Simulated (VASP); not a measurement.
Level of theory: PBEsol GGA, VASP's PBE PAW potentials (set 64) (plane waves; VASP).

The input files of a VASP run:

File KPOINTS:
```
K-points
0
Gamma
 5 5 4
```

INCAR:
```
! general
SYSTEM   = Li2SiS3
PREC     = Accurate
ENCUT    = 520   ! plane-wave cut-off (eV)
LREAL    = .FALSE.
LASPH    = .TRUE.

! electronic loop
EDIFF    = 1E-7   ! SCF stop (eV)
NELM     = 100
ALGO     = Normal   ! blocked Davidson

! smearing
ISMEAR   = 0
SIGMA    = 0.01   ! width (eV)

! functional
GGA      = PS   ! PBEsol

! ions
ISIF     = 2   ! forces and stress, cell fixed

! output
LWAVE    = .FALSE.
LCHARG   = .FALSE.

! other
LCALCPOL = .TRUE.
DIPOL    = 0.123 0.137 0.151
```

POSCAR:
```
Li2SiS3
1.0
  5.7903105194  -3.3704578840   0.0000000000
  5.7903105194   3.3704578840   0.0000000000
  0.0000000000   0.0000000000   5.9161786340
Li Si S
4 2 6
Cart
  3.8768534292   1.0422802518  -0.2910759888
  7.7037676096  -1.0422802518   2.6670133282
  7.7037676096   1.0422802518  -0.2910759888
  3.8768534292  -1.0422802518   2.6670133282
  5.7903105194  -2.2602240290   5.6251026452
  5.7903105194   2.2602240290   2.6670133282
  4.0246714118   1.2955993715   2.6670133282
  7.5559496270  -1.2955993715   5.6251026452
  7.5559496270   1.2955993715   2.6670133282
  4.0246714118  -1.2955993715   5.6251026452
  5.7903105194  -2.4222439732   2.6670133282
  5.7903105194   2.4222439732   5.6251026452
```

POTCAR, in this order: Li_sv Si S (PBE.64 set). Program: vasp_std.

What VASP printed:

File OSZICAR:
```
       N       E                     dE             d eps       ncg     rms          rms(c)
DAV:   1     0.366251199663E+03    0.36625E+03   -0.23473E+04  1890   0.149E+03
DAV:   2    -0.129443722722E+02   -0.37920E+03   -0.36664E+03  2433   0.316E+02
DAV:   3    -0.540504881781E+02   -0.41106E+02   -0.40962E+02  2736   0.930E+01
DAV:   4    -0.582058444558E+02   -0.41554E+01   -0.41444E+01  3516   0.278E+01
DAV:   5    -0.587662085859E+02   -0.56036E+00   -0.56031E+00  2852   0.634E+00    0.162E+01
DAV:   6    -0.570095165713E+02    0.17567E+01   -0.34710E+00  2188   0.671E+00    0.117E+01
DAV:   7    -0.568160453763E+02    0.19347E+00   -0.11665E+00  2404   0.384E+00    0.390E+00
DAV:   8    -0.568133076970E+02    0.27377E-02   -0.15488E-01  2404   0.167E+00    0.122E+00
DAV:   9    -0.568170233042E+02   -0.37156E-02   -0.20870E-02  2644   0.646E-01    0.397E-01
DAV:  10    -0.568176013119E+02   -0.57801E-03   -0.17912E-03  2788   0.203E-01    0.217E-01
DAV:  11    -0.568182157958E+02   -0.61448E-03   -0.64401E-04  2340   0.121E-01    0.594E-02
DAV:  12    -0.568182490905E+02   -0.33295E-04   -0.70128E-05  3044   0.372E-02    0.354E-02
DAV:  13    -0.568182826503E+02   -0.33560E-04   -0.55886E-05  2276   0.319E-02    0.131E-02
DAV:  14    -0.568182833297E+02   -0.67944E-06   -0.45565E-06  2540   0.106E-02    0.120E-02
DAV:  15    -0.568182841366E+02   -0.80688E-06   -0.18891E-06  2428   0.551E-03    0.416E-03
DAV:  16    -0.568182842445E+02   -0.10784E-06   -0.39914E-07  2140   0.304E-03    0.345E-03
DAV:  17    -0.568182842909E+02   -0.46400E-07   -0.74868E-08  1484   0.142E-03
   1 F= -.56818284E+02 E0= -.56818284E+02  d E =-.331211E-12
```

### OUTCAR
```
------------------------ aborting loop because EDIFF is reached ----------------------------------------
  FORCE on cell =-STRESS in cart. coord.  units (eV):
  Direction    XX          YY          ZZ          XY          YZ          ZX
  --------------------------------------------------------------------------------------
  Total        7.7438766      5.8631085     -3.2270125      0.0000000      0.0000000      0.0000000
  in kB       53.7287792     40.6795819    -22.3897476      0.0000000      0.0000000      0.0000000
  external PRESSURE =      24.0062045 kB  Pullay stress =       0.0000000 kB
  volume of cell :      230.92
      direct lattice vectors                 reciprocal lattice vectors
     5.790310519 -3.370457884  0.000000000     0.086351155 -0.148347796  0.000000000
     5.790310519  3.370457884  0.000000000     0.086351155  0.148347796  0.000000000
     0.000000000  0.000000000  5.916178634     0.000000000  0.000000000  0.169028027
 POSITION                                       TOTAL-FORCE (eV/Angst)
 -----------------------------------------------------------------------------------
      3.87685      1.04228      5.62510         0.016059      0.070156      0.000000
      7.70377     -1.04228      2.66701        -0.016059     -0.070156      0.000000
      7.70377      1.04228      5.62510        -0.016059      0.070156      0.000000
      3.87685     -1.04228      2.66701         0.016059     -0.070156      0.000000
      5.79031     -2.26022      5.62510         0.000000     -0.550128      0.000000
      5.79031      2.26022      2.66701         0.000000      0.550128      0.000000
      4.02467      1.29560      2.66701        -0.638009     -0.449332      0.000000
      7.55595     -1.29560      5.62510         0.638009      0.449332     -0.000000
      7.55595      1.29560      2.66701         0.638009     -0.449332      0.000000
      4.02467     -1.29560      5.62510        -0.638009      0.449332     -0.000000
      5.79031     -2.42224      2.66701         0.000000      0.320465      0.000000
      5.79031      2.42224      5.62510         0.000000     -0.320465      0.000000
 -----------------------------------------------------------------------------------
    total drift:                                0.000001      0.000000      0.000091
  FREE ENERGIE OF THE ION-ELECTRON SYSTEM (eV)
  ---------------------------------------------------
  free  energy   TOTEN  =       -56.8182842909 eV

  energy  without entropy=      -56.8182842909  energy(sigma->0) =      -56.81828429

            Ionic dipole moment: p[ion]=(    19.91867    -2.64244    16.49904 ) |e| Angst

 Total electronic dipole moment: p[elc]=(     0.00000    -0.00000     4.46790 ) |e| Angst
```
(Selected blocks of OUTCAR.)

### OUTCAR
```
 val. band max:        2.7551691715   @ k =   0.0000   0.0000   0.0000

 cond. band min:       4.7531092130   @ k =   0.0000   0.0000   0.5000


 Fermi energy:         2.7987045756

 k-point     1 :       0.0000    0.0000    0.0000
  band No.  band energies     occupation
      1     -41.5850      2.00000
      2     -41.5837      2.00000
      3     -41.5835      2.00000
      4     -41.5833      2.00000
      5     -11.2461      2.00000
      6     -10.2727      2.00000
      7      -9.3372      2.00000
      8      -9.3314      2.00000
      9      -9.3103      2.00000
     10      -9.2901      2.00000
     11      -3.8850      2.00000
     12      -3.6501      2.00000
     13      -2.4666      2.00000
     14      -2.0390      2.00000
     15      -1.9350      2.00000
     16      -1.1492      2.00000
     17      -0.9518      2.00000
     18      -0.1499      2.00000
     19       0.6785      2.00000
     20       0.7726      2.00000
     21       0.9276      2.00000
     22       0.9735      2.00000
     23       1.0366      2.00000
     24       1.0433      2.00000
     25       1.1362      2.00000
     26       1.1734      2.00000
     27       1.3369      2.00000
     28       2.7552      2.00000
     29       5.9353      0.00000
     30       6.2258      0.00000
     31       6.5141      0.00000
     32       6.9701      0.00000
     33       7.4904      0.00000
     34       7.6310      0.00000
     35       7.7859      0.00000

 k-point     2 :       0.2000    0.0000    0.0000
  band No.  band energies     occupation
      1     -41.5849      2.00000
      2     -41.5838      2.00000
      3     -41.5835      2.00000
      4     -41.5832      2.00000
      5     -11.2083      2.00000
      6     -10.3135      2.00000
      7      -9.3838      2.00000
      8      -9.3706      2.00000
      9      -9.2874      2.00000
     10      -9.2545      2.00000
     11      -3.9927      2.00000
     12      -3.4987      2.00000
     13      -2.3994      2.00000
...
```

The structure comes from a computed database's Li2SiS3 entry (Cmc2_1); how it stands against other phases isn't given here. It was relaxed first. For this run, one point on a polarization path, the atoms were then moved to a non-polar arrangement with space group Cmcm. That arrangement isn't relaxed, so forces of up to 0.78 eV/Å remain.
